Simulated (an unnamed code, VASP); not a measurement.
**GeCl2: VASP beside the unnamed code**

Aim: how closely do two programs agree when they are given the same cell, functional and k mesh? The cell is generated by rule, not measured, and may not be a known phase. The cell is taken from a series of runs on this material, whose earlier steps may have relaxed, scaled, displaced or heated it; both programs get it as it stands.

Main program and level: unnamed code; plane waves, with VASP 6.6.1 beside it; PBEsol.

The structure was built from a prototype and need not be the compound's stable phase.

## Step 1: The starting structure

It takes space group P-3m1 (No. 164, trigonal). Conventional cell: a = 3.852 Å, b = 3.852 Å, c = 6.294 Å, α = 90.00°, β = 90.00°, γ = 120.00°. Nearest to Ge lie 6 Cl at 2.66 Å. Cl has 3 Ge at 2.66 Å nearest. Farther neighbours and most contacts between anions are not listed.

As a file:

```cif
data_structure
_symmetry_space_group_name_H-M 'P-3m1'
_symmetry_Int_Tables_number 164
_cell_length_a 3.8520
_cell_length_b 3.8520
_cell_length_c 6.2937
_cell_angle_alpha 90.000
_cell_angle_beta 90.000
_cell_angle_gamma 120.000
_cell_volume 80.87
loop_
_atom_site_label
_atom_site_type_symbol
_atom_site_symmetry_multiplicity
_atom_site_Wyckoff_symbol
_atom_site_fract_x
_atom_site_fract_y
_atom_site_fract_z
_atom_site_occupancy
Ge1 Ge 1 a 0.00000 0.00000 0.00000 1
Cl1 Cl 2 d 0.33333 0.66667 0.23315 1
```

## Step 2: VASP: zone-centre phonons, PBEsol

Second derivatives magnify differences that forces hide, and they need a tight electronic threshold.

Lines of VASP's logs that name or quote its potential files are left out.

INCAR reads:

```
SYSTEM = GeCl2
PREC = Accurate
ENCUT = 500
EDIFF = 1E-08
NELM = 120
ISMEAR = 0
SIGMA = 0.01
LREAL = .FALSE.
ALGO = Normal
GGA = PS
NBANDS = 20
LORBIT = 11
LWAVE = .FALSE.
LCHARG = .FALSE.
ISIF = 2
IBRION = 8
LASPH = .TRUE.
GGA_COMPAT = .FALSE.
EFERMI = MIDGAP
KPAR = 2
```

POSCAR reads:

```
GeCl2
1.0
    3.8520090793      0.0000000000      0.0000000000
   -1.9260045396      3.3359377183      0.0000000000
    0.0000000000      0.0000000000      6.2937305710
Ge Cl
1 2
Direct
    0.0000000000      0.0000000000      0.0000000000
    0.3333333333      0.6666666667      0.2331499214
    0.6666666667      0.3333333333      0.7668500786
```

KPOINTS reads:

```
Automatic mesh
0
Gamma
9 9 4
0 0 0
```

PAW data sets: Ge_d and Cl (PBE family, release 64).

On the command line:

```
> mpirun -np 2 vasp_std
```

Numbers of over 12 decimals in the logs are rounded to 6 here.

The program printed:

```text
[banner, memory and clock lines left out]
running    2 mpi-ranks, on    1 nodes
 distrk:  each k-point on    1 cores,    2 groups
 distr:  one band on    1 cores,    1 groups

 POSCAR found type information on POSCAR GeCl
 POSCAR found :  2 types and       3 ions
|                                                                             |
|               ----> ADVICE to this user running VASP <----                  |
|                                                                             |
|     You enforced a specific xc type in the INCAR file but a different       |
|     [... a line on the potential file left out ...]
|     I HOPE YOU KNOW WHAT YOU ARE DOING!                                     |
|                                                                             |

 LDA part: xc-table for (Slater+PW92), standard interpolation
 POSCAR, INCAR and KPOINTS ok, starting setup
 FFT: planning ... GRIDC
 FFT: planning ... GRID_SOFT
 FFT: planning ... GRID
 WAVECAR not read
 entering main loop
       N       E                     dE             d eps       ncg     rms          rms(c)
DAV:   1     0.242749809771E+03    0.24275E+03   -0.13359E+04  2056   0.230E+03
DAV:   2     0.224431758308E+02   -0.22031E+03   -0.21041E+03  2028   0.610E+02
DAV:   3    -0.100390604771E+02   -0.32482E+02   -0.32171E+02  2032   0.139E+02
DAV:   4    -0.114238945900E+02   -0.13848E+01   -0.13827E+01  1988   0.338E+01
DAV:   5    -0.114666871397E+02   -0.42793E-01   -0.42789E-01  2328   0.597E+00    0.604E+00
DAV:   6    -0.111791520939E+02    0.28754E+00   -0.84315E-01  2344   0.636E+00    0.365E+00
DAV:   7    -0.111769064534E+02    0.22456E-02   -0.14980E-01  2188   0.202E+00    0.156E+00
DAV:   8    -0.111784240901E+02   -0.15176E-02   -0.21055E-02  2284   0.147E+00    0.116E-01
DAV:   9    -0.111781693240E+02    0.25477E-03   -0.27143E-03  2408   0.469E-01    0.897E-02
DAV:  10    -0.111782876828E+02   -0.11836E-03   -0.24908E-04  1916   0.104E-01    0.425E-02
DAV:  11    -0.111783172722E+02   -0.29589E-04   -0.34029E-05  1968   0.429E-02    0.102E-02
DAV:  12    -0.111783189516E+02   -0.16794E-05   -0.54220E-06  2108   0.130E-02    0.601E-03
DAV:  13    -0.111783193274E+02   -0.37583E-06   -0.84103E-07  1920   0.732E-03    0.240E-03
DAV:  14    -0.111783192929E+02    0.34459E-07   -0.16847E-07  1952   0.266E-03    0.764E-04
DAV:  15    -0.111783192554E+02    0.37530E-07   -0.19881E-08  1544   0.839E-04    0.480E-04
DAV:  16    -0.111783192558E+02   -0.41337E-09   -0.18120E-09  1284   0.351E-04
   1 F= -.11178319E+02 E0= -.11178319E+02  d E =0.000000E+00
 Linear response reoptimize wavefunctions to high precision
DAV:   1    -0.111783192634E+02   -0.75711E-08   -0.69639E-10  1196   0.221E-04
DAV:   2    -0.111783192634E+02    0.18190E-10   -0.13323E-10  1020   0.109E-04
 Linear response DOF=           4
 Linear response progress:
  Degree of freedom:   1/  4
       N       E                     dE             d eps       ncg     rms          rms(c)
RMM:   1    -0.188974158684E+00   -0.18897E+00    0.33087E+00  4354   0.358E+01
RMM:   2    -0.193856327658E+00   -0.48822E-02   -0.96835E-03  7195   0.688E-01    0.877E-02
RMM:   3    -0.193486661126E+00    0.36967E-03   -0.61630E-04  7535   0.196E-01    0.485E-02
RMM:   4    -0.193114501048E+00    0.37216E-03   -0.12530E-04  8114   0.924E-02    0.118E-02
RMM:   5    -0.193103759660E+00    0.10741E-04   -0.14954E-05  8278   0.312E-02    0.284E-03
RMM:   6    -0.193113305422E+00   -0.95458E-05   -0.33060E-06  8246   0.129E-02    0.485E-04
RMM:   7    -0.193115460242E+00   -0.21548E-05   -0.11589E-06  8514   0.583E-03    0.290E-04
RMM:   8    -0.193117048328E+00   -0.15881E-05   -0.77671E-07  8548   0.299E-03    0.165E-04
RMM:   9    -0.193119085988E+00   -0.20377E-05   -0.35892E-07  8382   0.166E-03    0.351E-05
RMM:  10    -0.193118976459E+00    0.10953E-06   -0.31674E-07  8415   0.994E-04    0.753E-05
RMM:  11    -0.193119326561E+00   -0.35010E-06   -0.33999E-07  8522   0.605E-04    0.480E-05
RMM:  12    -0.193119665108E+00   -0.33855E-06   -0.91774E-08  8467   0.401E-04    0.207E-05
RMM:  13    -0.193119933955E+00   -0.26885E-06   -0.37156E-08  8588   0.269E-04    0.864E-06
RMM:  14    -0.193119750601E+00    0.18335E-06   -0.36819E-08  7999   0.189E-04    0.196E-05
RMM:  15    -0.193119782490E+00   -0.31888E-07   -0.16891E-08  8386   0.126E-04    0.199E-05
RMM:  16    -0.193119789225E+00   -0.67359E-08   -0.17183E-08  7565   0.883E-05    0.221E-05
 first order change of Fermi-energy   0.99005E-05
 force on displaced ion       1 direction 1 :  -0.288   0.000   0.000
 Linear response progress:
  Degree of freedom:   2/  4
       N       E                     dE             d eps       ncg     rms          rms(c)
RMM:   1    -0.199386917278E+00   -0.19939E+00    0.35855E+00  2023   0.383E+01
RMM:   2    -0.203803012817E+00   -0.44161E-02   -0.99333E-03  3267   0.686E-01    0.161E-01
RMM:   3    -0.203003466114E+00    0.79955E-03   -0.10009E-03  3528   0.218E-01    0.129E-01
RMM:   4    -0.202837450204E+00    0.16602E-03   -0.14214E-04  3502   0.786E-02    0.727E-02
RMM:   5    -0.202775001904E+00    0.62448E-04   -0.78831E-05  3500   0.499E-02    0.129E-02
RMM:   6    -0.202830266371E+00   -0.55264E-04   -0.39793E-06  3615   0.154E-02    0.413E-03
RMM:   7    -0.202849918575E+00   -0.19652E-04   -0.21051E-06  3489   0.672E-03    0.855E-04
RMM:   8    -0.202847722984E+00    0.21956E-05   -0.50537E-07  3621   0.310E-03    0.211E-04
RMM:   9    -0.202850007390E+00   -0.22844E-05   -0.16833E-07  3699   0.123E-03    0.113E-04
RMM:  10    -0.202851024303E+00   -0.10169E-05   -0.55663E-07  3696   0.498E-04    0.244E-05
RMM:  11    -0.202851053751E+00   -0.29448E-07   -0.20973E-07  3708   0.186E-04    0.210E-05
RMM:  12    -0.202851078475E+00   -0.24723E-07   -0.14905E-07  3819   0.833E-05    0.150E-05
RMM:  13    -0.202851225007E+00   -0.14653E-06   -0.27338E-08  3716   0.482E-05    0.835E-06
RMM:  14    -0.202851147587E+00    0.77419E-07    0.42474E-09  3502   0.284E-05    0.120E-06
RMM:  15    -0.202851147257E+00    0.33011E-09   -0.23945E-08  3734   0.148E-05    0.848E-07
 first order change of Fermi-energy   0.42919E-04
 force on displaced ion       1 direction 3 :   0.000  -0.000  -7.623
 Linear response progress:
  Degree of freedom:   3/  4
       N       E                     dE             d eps       ncg     rms          rms(c)
RMM:   1    -0.190155725737E+00   -0.19016E+00    0.15617E-02 15006   0.224E+00
RMM:   2    -0.189376261689E+00    0.77946E-03   -0.94918E-03 12019   0.583E-01    0.829E-02
RMM:   3    -0.189814364707E+00   -0.43810E-03   -0.28605E-04 12675   0.114E-01    0.365E-02
RMM:   4    -0.190121305948E+00   -0.30694E-03   -0.26968E-05 12631   0.334E-02    0.915E-03
RMM:   5    -0.190172079504E+00   -0.50774E-04   -0.21164E-06 13255   0.996E-03    0.398E-03
RMM:   6    -0.190147673911E+00    0.24406E-04   -0.62665E-07 12640   0.396E-03    0.129E-03
RMM:   7    -0.190161128161E+00   -0.13454E-04   -0.27765E-09 13057   0.138E-03    0.720E-04
RMM:   8    -0.190158945077E+00    0.21831E-05    0.23076E-07 13017   0.398E-04    0.108E-04
RMM:   9    -0.190157774166E+00    0.11709E-05   -0.33109E-08 13460   0.150E-04    0.233E-05
RMM:  10    -0.190157844346E+00   -0.70179E-07   -0.25040E-07 13377   0.414E-05    0.201E-05
RMM:  11    -0.190158063816E+00   -0.21947E-06   -0.46264E-09 13148   0.274E-05    0.539E-06
RMM:  12    -0.190158022726E+00    0.41090E-07    0.10597E-08 13620   0.137E-05    0.180E-06
RMM:  13    -0.190158038693E+00   -0.15967E-07   -0.25545E-08 12065   0.102E-05    0.210E-07
RMM:  14    -0.190158042343E+00   -0.36505E-08    0.11858E-08  9416   0.904E-06    0.132E-07
 first order change of Fermi-energy  -0.12618E-04
 force on displaced ion       2 direction 1 :  -1.724   0.000   0.000
 Linear response progress:
  Degree of freedom:   4/  4
       N       E                     dE             d eps       ncg     rms          rms(c)
RMM:   1    -0.214476391439E+00   -0.21448E+00    0.57691E-03  3928   0.226E+00
RMM:   2    -0.213249147585E+00    0.12272E-02   -0.95337E-03  3163   0.565E-01    0.138E-01
RMM:   3    -0.213345179033E+00   -0.96031E-04   -0.40518E-04  3201   0.132E-01    0.736E-02
RMM:   4    -0.213428826938E+00   -0.83648E-04   -0.23155E-05  3455   0.319E-02    0.330E-02
RMM:   5    -0.213475055410E+00   -0.46228E-04   -0.82071E-06  3318   0.200E-02    0.777E-03
RMM:   6    -0.213444837070E+00    0.30218E-04   -0.74860E-07  3449   0.600E-03    0.297E-03
RMM:   7    -0.213439574243E+00    0.52628E-05   -0.12771E-07  3424   0.215E-03    0.774E-04
RMM:   8    -0.213443298449E+00   -0.37242E-05    0.14682E-08  3419   0.116E-03    0.294E-04
RMM:   9    -0.213443856618E+00   -0.55817E-06   -0.14643E-08  3352   0.512E-04    0.940E-05
RMM:  10    -0.213443108768E+00    0.74785E-06   -0.61991E-09  3485   0.196E-04    0.239E-05
RMM:  11    -0.213443271688E+00   -0.16292E-06   -0.66170E-08  3577   0.554E-05    0.932E-06
RMM:  12    -0.213443252028E+00    0.19660E-07    0.57238E-08  3464   0.308E-05    0.316E-06
RMM:  13    -0.213443222735E+00    0.29293E-07   -0.19967E-08  3582   0.156E-05    0.182E-06
RMM:  14    -0.213443231206E+00   -0.84712E-08   -0.29432E-08  3407   0.110E-05    0.419E-07
 first order change of Fermi-energy  -0.54485E+00
 force on displaced ion       2 direction 3 :   0.000   0.000  -4.429
 Linear response finished
```

From OUTCAR (step 2):

```text
ion  position               nearest neighbor table
   1  0.000  0.000  0.000-   2 2.66   3 2.66   2 2.66   3 2.66   3 2.66   2 2.66
   2  0.333  0.667  0.233-   1 2.66   1 2.66   1 2.66
   3  0.667  0.333  0.767-   1 2.66   1 2.66   1 2.66

  LATTYP: Found a hexagonal cell.
 ALAT       =     3.8520090793
 C/A-ratio  =     1.6338825900

 Subroutine GETGRP returns: Found 12 space group operations
 (whereof 12 operations were pure point group operations)

The static configuration has the point symmetry D_3d.

 Found     43 irreducible k-points:

   k-points           NKPTS =     43   k-points in BZ     NKDIM =     43   number of bands    NBANDS=     20

   dimension x,y,z NGX =    28 NGY =   28 NGZ =   48
   dimension x,y,z NGXF=    56 NGYF=   56 NGZF=   96

   ENCUT  =  500.0 eV  36.75 Ry    6.06 a.u.   7.02  7.02 11.47*2*pi/ulx,y,z

   NELECT =      28.0000    total number of electrons

 k-points in reciprocal lattice and weights: Automatic mesh
   0.00000000  0.00000000  0.00000000       0.003
   0.11111111 -0.00000000  0.00000000       0.019
   0.22222222 -0.00000000  0.00000000       0.019
   0.33333333  0.00000000  0.00000000       0.019
   0.44444444 -0.00000000  0.00000000       0.019
   0.11111111  0.11111111  0.00000000       0.019
   0.22222222  0.11111111  0.00000000       0.037
   0.33333333  0.11111111  0.00000000       0.037
   0.44444444  0.11111111  0.00000000       0.019
[...]
0.33333333  0.22222222  0.50000000       0.037
   0.33333333  0.33333333  0.50000000       0.006

 average (electrostatic) potential at core
       1 -77.3045       2 -93.8548       3 -93.8548

  Total       -0.0263948     -0.0263948     -0.0246979     -0.0000000      0.0000000     -0.0000000
  in kB       -0.5228969     -0.5228969     -0.4892807     -0.0000000      0.0000000     -0.0000000
  external PRESSURE =      -0.5116915 kB  Pullay stress =       0.0000000 kB

  energy-cutoff  :      500.00
  volume of cell :       80.87
      direct lattice vectors                 reciprocal lattice vectors
     3.852009079  0.000000000  0.000000000     0.259604788  0.149882894  0.000000000
    -1.926004540  3.335937718  0.000000000     0.000000000  0.299765788  0.000000000
     0.000000000  0.000000000  6.293730571     0.000000000  0.000000000  0.158888276

 POSITION                                       TOTAL-FORCE (eV/Angst)
 -----------------------------------------------------------------------------------
      0.00000      0.00000      0.00000        -0.000000      0.000000      0.000000
     -0.00000      2.22396      1.46738         0.000000      0.000000      0.007010
      1.92600      1.11198      4.82635        -0.000000      0.000000     -0.007010
 -----------------------------------------------------------------------------------
    total drift:                                0.000000     -0.000000      0.000000

 Eigenvectors and eigenvalues of the dynamical matrix
 ----------------------------------------------------

   1 f  =    7.189655 THz    45.173935 2PiTHz  239.821077 cm-1    29.734011 meV
             X         Y         Z           dx          dy          dz
      0.000000  0.000000  0.000000    -0.000000    0.000000   -0.704567
     -0.000000  2.223958  1.467383    -0.000000    0.000000    0.501789
      1.926005  1.111979  4.826348     0.000000   -0.000000    0.501789

   2 f  =    5.918821 THz    37.189047 2PiTHz  197.430604 cm-1    24.478264 meV
             X         Y         Z           dx          dy          dz
      0.000000  0.000000  0.000000    -0.000000    0.000000    0.000000
     -0.000000  2.223958  1.467383    -0.000000    0.000000    0.707107
      1.926005  1.111979  4.826348     0.000000   -0.000000   -0.707107

   3 f  =    4.753551 THz    29.867443 2PiTHz  158.561399 cm-1    19.659099 meV
             X         Y         Z           dx          dy          dz
      0.000000  0.000000  0.000000     0.000000    0.000000   -0.000000
     -0.000000  2.223958  1.467383     0.407142    0.578131   -0.000000
      1.926005  1.111979  4.826348    -0.407142   -0.578131   -0.000000

   4 f  =    4.753551 THz    29.867443 2PiTHz  158.561399 cm-1    19.659099 meV
             X         Y         Z           dx          dy          dz
      0.000000  0.000000  0.000000    -0.000000    0.000000   -0.000000
     -0.000000  2.223958  1.467383    -0.578131    0.407142   -0.000000
      1.926005  1.111979  4.826348     0.578131   -0.407142   -0.000000

   5 f  =    1.465043 THz     9.205137 2PiTHz   48.868576 cm-1     6.058928 meV
             X         Y         Z           dx          dy          dz
      0.000000  0.000000  0.000000     0.387084    0.549581   -0.000000
     -0.000000  2.223958  1.467383    -0.301455   -0.428005   -0.000000
      1.926005  1.111979  4.826348    -0.301455   -0.428005   -0.000000

   6 f  =    1.465043 THz     9.205137 2PiTHz   48.868576 cm-1     6.058928 meV
             X         Y         Z           dx          dy          dz
      0.000000  0.000000  0.000000    -0.549581    0.387084   -0.000000
     -0.000000  2.223958  1.467383     0.428005   -0.301455   -0.000000
      1.926005  1.111979  4.826348     0.428005   -0.301455   -0.000000

   7 f/i=    0.016908 THz     0.106236 2PiTHz    0.563990 cm-1     0.069926 meV
             X         Y         Z           dx          dy          dz
      0.000000  0.000000  0.000000     0.000000    0.000000    0.709637
     -0.000000  2.223958  1.467383     0.000000    0.000000    0.498204
      1.926005  1.111979  4.826348     0.000000    0.000000    0.498204

   8 f/i=    0.061956 THz     0.389283 2PiTHz    2.066643 cm-1     0.256231 meV
             X         Y         Z           dx          dy          dz
      0.000000  0.000000  0.000000    -0.609770    0.419889   -0.000000
     -0.000000  2.223958  1.467383    -0.391489    0.269580   -0.000000
      1.926005  1.111979  4.826348    -0.391489    0.269580   -0.000000

   9 f/i=    0.061956 THz     0.389283 2PiTHz    2.066643 cm-1     0.256231 meV
             X         Y         Z           dx          dy          dz
      0.000000  0.000000  0.000000     0.419889    0.609770   -0.000000
     -0.000000  2.223958  1.467383     0.269580    0.391489   -0.000000
      1.926005  1.111979  4.826348     0.269580    0.391489   -0.000000

 ELASTIC MODULI CONTR FROM IONIC RELAXATION (kBar)
 Direction    XX          YY          ZZ          XY          YZ          ZX
 --------------------------------------------------------------------------------
 XX        -289.1792   -157.6669   -299.4809     -0.0000    140.2823      0.0000
 YY        -157.6669   -289.1792   -299.4809     -0.0000   -140.2823     -0.0000
 ZZ        -299.4809   -299.4809   -401.4304     -0.0000     -0.0000     -0.0000
 XY          -0.0000     -0.0000     -0.0000    -65.7561     -0.0000    127.8502
 YZ         140.2823   -140.2823     -0.0000     -0.0000   -299.2743     -0.0000
 ZX           0.0000     -0.0000     -0.0000    127.8502     -0.0000   -248.5804
 --------------------------------------------------------------------------------
```

The PAW data sets were made with PBE, which is usual practice but a small mismatch for other functionals.

(Continued in part 2 of 2.)

[Lines on the potential files, build, host, timing and source positions are cut from VASP's logs without a mark.]

[Logs are printed without paths, hosts, clocks, repeated set-up lines and the standing remarks that a program may print on its own settings, such as how far it seeks lower states.]

[Hosts, paths, dates, database ids (printed as entryN), source tags and the programs' standing remarks are cut or masked in the printed files.]

[VASP runs that did not converge can be left out without a line of their own.]
